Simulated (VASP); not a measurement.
# NbNiSn (NbNiSn in the AlB2 type) (P-6m2) in VASP: a series of runs

Runs on NbNiSn (NbNiSn in the AlB2 type). Level: LDA. Tasks: single point, relaxation of cell and atoms.

All numbers are computed with VASP 6.6.1; they aren't measurements. Logs are shortened: lines on timing, memory, paths and dates and some standing lists are left out, and cuts for length are marked.

## Step 1: The cell of the first run

Symmetry: P-6m2, No. 187, hexagonal system. The conventional cell has a = 4.273 Å, b = 4.273 Å, c = 3.003 Å, α = 90.00°, β = 90.00°, γ = 120.00°. Nb (site symmetry -6m2) has 6 Sn at 2.89 Å and 6 Ni at 2.89 Å and 2 Nb at 3.00 Å within 3.8 Å. Within 3.3 Å of Sn (site symmetry -6m2) lie 3 Ni at 2.47 Å and 6 Nb at 2.89 Å and 2 Sn at 3.00 Å. Within 3.3 Å of Ni (site symmetry -6m2) lie 3 Sn at 2.47 Å and 6 Nb at 2.89 Å and 2 Ni at 3.00 Å.

## Step 2: Single point, LDA

Input file INCAR:

```
SYSTEM = NbNiSn
PREC = Accurate
ENCUT = 520
EDIFF = 1E-7
ISMEAR = 0
SIGMA = 0.1
LREAL = .False.
LASPH = .True.
NELM = 60
ALGO = Fast
ISIF = 2
LWAVE = .False.
LCHARG = .False.
NBANDS = 26
```

Input file KPOINTS:

```
Automatic mesh
0
Gamma
  9 9 8
  0 0 0
```

Input file POSCAR:

```
NbNiSn
1.0
    4.2726972794      0.0000031257      0.0000000000
   -2.1363513467      3.7002628238      0.0000000000
    0.0000000000      0.0000000000      3.0029730519
Nb Sn Ni
1 1 1
Direct
    0.0000000000      0.0000000000      0.0000000000
    0.3333333333      0.6666666667      0.5000000000
    0.6666666667      0.3333333333      0.5000000000
```

Potentials or basis: VASP PAW LDA potentials, release 64 (Nb_sv, Sn_d, Ni).

Command:

```
$ cat potpaw_LDA.64/Nb_sv/POTCAR potpaw_LDA.64/Sn_d/POTCAR potpaw_LDA.64/Ni/POTCAR > POTCAR
$ mpirun -np 1 vasp_std > vasp.out
```

OUTCAR:

```text
SYSTEM = NbNiSn
   PREC = Accurate
   ENCUT = 520
   EDIFF = 1E-7
   ISMEAR = 0
   LREAL = .False.
   LASPH = .True.
   NELM = 60
   ISIF = 2

 ion  position               nearest neighbor table
   1  0.000  0.000  0.000-   2 2.89   3 2.89   2 2.89   3 2.89   3 2.89   3 2.89   2 2.89   2 2.89
                             3 2.89   3 2.89   2 2.89   2 2.89
   2  0.333  0.667  0.500-   3 2.47   3 2.47   3 2.47   1 2.89   1 2.89   1 2.89   1 2.89   1 2.89
                             1 2.89
   3  0.667  0.333  0.500-   2 2.47   2 2.47   2 2.47   1 2.89   1 2.89   1 2.89   1 2.89   1 2.89
                             1 2.89

  LATTYP: Found a hexagonal cell.
 ALAT       =     4.2726972794
 C/A-ratio  =     0.7028284139

  Lattice vectors:

 A1 = (   4.2726972794,   0.0000031257,   0.0000000000)
 A2 = (  -2.1363513467,   3.7002628238,   0.0000000000)
 A3 = (   0.0000000000,   0.0000000000,   3.0029730519)

Analysis of symmetry for initial positions (statically):
=====================================================================
 Subroutine PRICEL returns:
 Original cell was already a primitive cell.

 Routine SETGRP: Setting up the symmetry group for a
 hexagonal supercell.

 Subroutine GETGRP returns: Found 12 space group operations
 (whereof 12 operations were pure point group operations)
 out of a pool of 24 trial point group operations.

The static configuration has the point symmetry D_3h.

Analysis of symmetry for dynamics (positions and initial velocities):
=====================================================================
 Subroutine PRICEL returns:
 Original cell was already a primitive cell.

 Routine SETGRP: Setting up the symmetry group for a
 hexagonal supercell.

 Subroutine GETGRP returns: Found 12 space group operations
 (whereof 12 operations were pure point group operations)
 out of a pool of 24 trial point group operations.

The dynamic configuration has the point symmetry D_3h.

 Subroutine INISYM returns: Found 12 space group operations
 (whereof 12 operations are pure point group operations),
 and found     1 'primitive' translations

----------------------------------------------------------------------------------------

                                     Primitive cell

  volume of cell :      47.4773

  direct lattice vectors                    reciprocal lattice vectors
     4.272697279  0.000003126  0.000000000     0.234044097  0.135125651  0.000000000
    -2.136351347  3.700262824  0.000000000    -0.000000198  0.270250959  0.000000000
     0.000000000  0.000000000  3.002973052     0.000000000  0.000000000  0.333003321

  length of vectors
     4.272697279  4.272697279  3.002973052     0.270250959  0.270250959  0.333003321

  position of ions in fractional coordinates (direct lattice)
     0.000000000  0.000000000  0.000000000
     0.333333333  0.666666667  0.500000000
     0.666666667  0.333333333  0.500000000

  ion indices of the primitive-cell ions
   primitive index   ion index
                 1           1
                 2           2
                 3           3

----------------------------------------------------------------------------------------

 KPOINTS: Automatic mesh

Automatic generation of k-mesh.
 Grid dimensions read from file:
 generate k-points for:    9    9    8

 Generating k-lattice:

  Cartesian coordinates                     Fractional coordinates (reciprocal lattice)
     0.026004900  0.015013961  0.000000000     0.111111111  0.000000000  0.000000000
    -0.000000022  0.030027884  0.000000000     0.000000000  0.111111111  0.000000000
     0.000000000  0.000000000  0.041625415     0.000000000  0.000000000  0.125000000

  Length of vectors
     0.030027884  0.030027884  0.041625415

  Shift w.r.t. Gamma in fractional coordinates (k-lattice)
     0.000000000  0.000000000  0.000000000

 Subroutine IBZKPT returns following result:
 ===========================================

 Found     60 irreducible k-points:

 Following reciprocal coordinates:
            Coordinates               Weight
  0.000000  0.000000  0.000000      1.000000
  0.111111 -0.000000  0.000000      6.000000
  0.222222 -0.000000  0.000000      6.000000
  0.333333 -0.000000  0.000000      6.000000
  0.444444 -0.000000  0.000000      6.000000
  0.111111  0.111111  0.000000      6.000000
[... 16 lines left out ...]
  0.333333  0.222222  0.125000     24.000000
  0.333333  0.333333  0.125000      4.000000
 [... further k-points ...]
   k-points           NKPTS =     60   k-points in BZ     NKDIM =     60   number of bands    NBANDS=     26
   number of dos      NEDOS =    301   number of ions     NIONS =      3
   total plane-waves  NPLWV =  24576
   dimension x,y,z NGX =    32 NGY =   32 NGZ =   24
   dimension x,y,z NGXF=    64 NGYF=   64 NGZF=   48
   ions per type =               1   1   1
   NGX,Y,Z   is equivalent  to a cutoff of  12.45, 12.45, 13.29 a.u.
   NGXF,Y,Z  is equivalent  to a cutoff of  24.90, 24.90, 26.57 a.u.
 SYSTEM =  NbNiSn
   PREC   = accura    normal or accurate (medium, high low for compatibility)
   ISTART =      0    job   : 0-new  1-cont  2-samecut
   ICHARG =      2    charge: 1-file 2-atom 10-const
   ISPIN  =      1    spin polarized calculation?
   LNONCOLLINEAR =      F non collinear calculations
   LSORBIT =      F    spin-orbit coupling
   LASPH  =      T    aspherical Exc in radial PAW
   ENCUT  =  520.0 eV  38.22 Ry    6.18 a.u.   7.94  7.94  5.58*2*pi/ulx,y,z
   NELM   =     60;   NELMIN=  2; NELMDL= -5     # of ELM steps
   EDIFF  = 0.1E-06   stopping-criterion for ELM
   LREAL  =      F    real-space projection
   EDIFFG = 0.1E-05   stopping-criterion for IOM
   NSW    =      0    number of steps for IOM
   IBRION =     -1    ionic relax: 0-MD 1-quasi-New 2-CG
   NFREE  =      0    steps in history (QN), initial steepest desc. (CG)
   ISIF   =      2    stress and relaxation
   ISYM   =      2    0-nonsym 1-usesym 2-fastsym
   POTIM  = 0.5000    time-step for ionic-motion
   TEBEG  =    0.0;   TEEND  =   0.0 temperature during run
   PSTRESS=    0.0 pullay stress
   NELECT =      37.0000    total number of electrons
   NUPDOWN=      -1.0000    fix difference up-down
   EMIN   =  10.00;   EMAX   =-10.00  energy-range for DOS
   EFERMI =   0.00;   METHOD = LEGACY
   ISMEAR =     0;   SIGMA  =   0.10  broadening in eV -4-tet -1-fermi 0-gaus
   EFERMI_NEDOS =   21; number of points for ismear=-14 and -15
   IALGO  =     68    algorithm
   IMIX   =      4    mixing-type and parameters
     AMIX     =   0.40;   BMIX     =  1.00
     AMIX_MAG =   1.60;   BMIX_MAG =  1.00
  volume/ion in A,a.u.               =      15.83       106.80
  Fermi-wavevector in a.u.,A,eV,Ry     =   1.506538  2.846943 30.880537  2.269655
  Thomas-Fermi vector in A             =   2.617242
   LORBIT       =      0    0 simple, 1 ext, 2 COOP (PROOUT), +10 PAW based schemes
   GGA     = CA    functional components
   LHFCALC =     F    Hartree Fock is set to
   AEXX    =    0.0000 exact exchange contribution
   IVDW    =     0    specifies the selected vdW correction
   LEPSILON=     F    determine dielectric tensor
   LRPA    =     F    only Hartree local field effects (RPA)
 non-spin polarized calculation
 RMM-DIIS sequential band-by-band and
 Gauss-broadening in eV      SIGMA  =   0.10
  energy-cutoff  :      520.00
  volume of cell :       47.48
 maximum number of plane-waves:      1290
 NGX is ok and might be reduce to    32
   NGX = 15   NGY = 15   NGZ = 11

 number of electron      37.0000006 magnetization

 Free energy of the ion-electron system (eV)
  ---------------------------------------------------
  ext. energy  EPLUGINS =         0.00000000
  ---------------------------------------------------
  free energy    TOTEN  =       -22.73264779 eV

  energy without entropy =      -22.71988998  energy(sigma->0) =      -22.72626889

 E-fermi :  11.6394     XC(G=0): -12.8318

 val. band max:       11.6206621056   @ k =   0.4444   0.1111   0.2500
 cond. band min:      11.6642035741   @ k =   0.3333  -0.0000   0.2500
 fundamental gap:      0.0435414685
 Fermi energy:        11.6394267322

 k-point     1 :       0.0000    0.0000    0.0000
  band No.  band energies     occupation
      1     -43.3419      2.00000
      2     -19.6581      2.00000
      3     -19.6581      2.00000
      4     -19.1574      2.00000
      5      -9.9290      2.00000
      6      -9.6122      2.00000
[... 18 lines left out ...]
     25      18.0128      0.00000
     26      18.0317      0.00000

 k-point     2 :       0.1111   -0.0000    0.0000
  band No.  band energies     occupation
      1     -43.3418      2.00000
      2     -19.6617      2.00000
      3     -19.6586      2.00000
      4     -19.1575      2.00000
      5      -9.9275      2.00000
      6      -9.6161      2.00000
[... 18 lines left out ...]
     25      18.7788      0.00000
     26      18.8330      0.00000

 k-point     3 :       0.2222   -0.0000    0.0000
  band No.  band energies     occupation
      1     -43.3414      2.00000
      2     -19.6706      2.00000
      3     -19.6598      2.00000
      4     -19.1579      2.00000
      5      -9.9237      2.00000
      6      -9.6260      2.00000
[... 18 lines left out ...]
     25      19.5780      0.00000
     26      20.1979      0.00000

 k-point     4 :       0.3333   -0.0000    0.0000
  band No.  band energies     occupation
      1     -43.3409      2.00000
      2     -19.6807      2.00000
      3     -19.6611      2.00000
      4     -19.1583      2.00000
      5      -9.9194      2.00000
      6      -9.6376      2.00000
[... 18 lines left out ...]
     25      20.3266      0.00000
     26      21.5168      0.00000
[... 496 lines left out ...]
      1     -43.3319      2.00000
      2     -19.6692      2.00000
      3     -19.6555      2.00000
      4     -19.2516      2.00000
      5      -9.8561      2.00000
      6      -9.6331      2.00000
[... 18 lines left out ...]
     25      19.5968      0.00000
     26      21.4388      0.00000

 k-point    23 :       0.3333    0.2222    0.1250
  band No.  band energies     occupation
      1     -43.3317      2.00000
      2     -19.6712      2.00000
      3     -19.6591      2.00000
      4     -19.2516      2.00000
      5      -9.8539      2.00000
      6      -9.6352      2.00000
[... 18 lines left out ...]
     25      20.5331      0.00000
     26      21.5551      0.00000

 k-point    24 :       0.3333    0.3333    0.1250
  band No.  band energies     occupation
      1     -43.3316      2.00000
      2     -19.6680      2.00000
      3     -19.6642      2.00000
      4     -19.2516      2.00000
      5      -9.8532      2.00000
      6      -9.6305      2.00000
[... 18 lines left out ...]
     25      20.4890      0.00000
     26      21.4532      0.00000

 [... further k-points ...]
[... 5 lines left out ...]
  --------------------------------------------------------------------------------------
  -------------------------------------------------------------------------------------
  Total        0.1099445      0.1099445      0.0638262     -0.0000000      0.0000000      0.0000000
  in kB        3.7102028      3.7102028      2.1538890     -0.0000000      0.0000000      0.0000000
  external PRESSURE =       3.1914315 kB  Pullay stress =       0.0000000 kB

 VOLUME and BASIS-vectors are now :
 -----------------------------------------------------------------------------
  energy-cutoff  :      520.00
  volume of cell :       47.48
      direct lattice vectors                 reciprocal lattice vectors
     4.272697279  0.000003126  0.000000000     0.234044097  0.135125651  0.000000000
    -2.136351347  3.700262824  0.000000000    -0.000000198  0.270250959  0.000000000
     0.000000000  0.000000000  3.002973052     0.000000000  0.000000000  0.333003321

 POSITION                                       TOTAL-FORCE (eV/Angst)
 -----------------------------------------------------------------------------------
      0.00000      0.00000      0.00000         0.000000      0.000000      0.000000
     -0.00000      2.46684      1.50149        -0.000000      0.000000      0.000000
      2.13635      1.23342      1.50149         0.000000     -0.000000      0.000000
 -----------------------------------------------------------------------------------
    total drift:                                0.000002     -0.000001      0.000000

  FREE ENERGIE OF THE ION-ELECTRON SYSTEM (eV)
  ---------------------------------------------------
  free  energy   TOTEN  =       -22.7326477942 eV

  energy  without entropy=      -22.7198899833  energy(sigma->0) =      -22.72626889
```

Run time: 2.5 min. Hardware: 1 thread of AMD EPYC 7R13 (Zen 3), shared host; peak memory 0.17 GiB.

What came out:

```yaml
Free_energy: -22.7326 eV
Pressure: 0.3 GPa
```

Levels at points of the mesh, in eV from the Fermi level:
```tsv
k point	band 16	band 17	band 18	band 19	band 20	band 21
(0.00, 0.00, 0.00)	-1.67	-1.67	-1.53	1.79	1.79	2.15
(0.00, 0.00, 0.50)	-0.63	-0.27	-0.27	0.72	0.72	2.77
```

Caveat: spin-orbit coupling is left out, which moves the levels of the heavy elements.

[end of part 1 of 2]
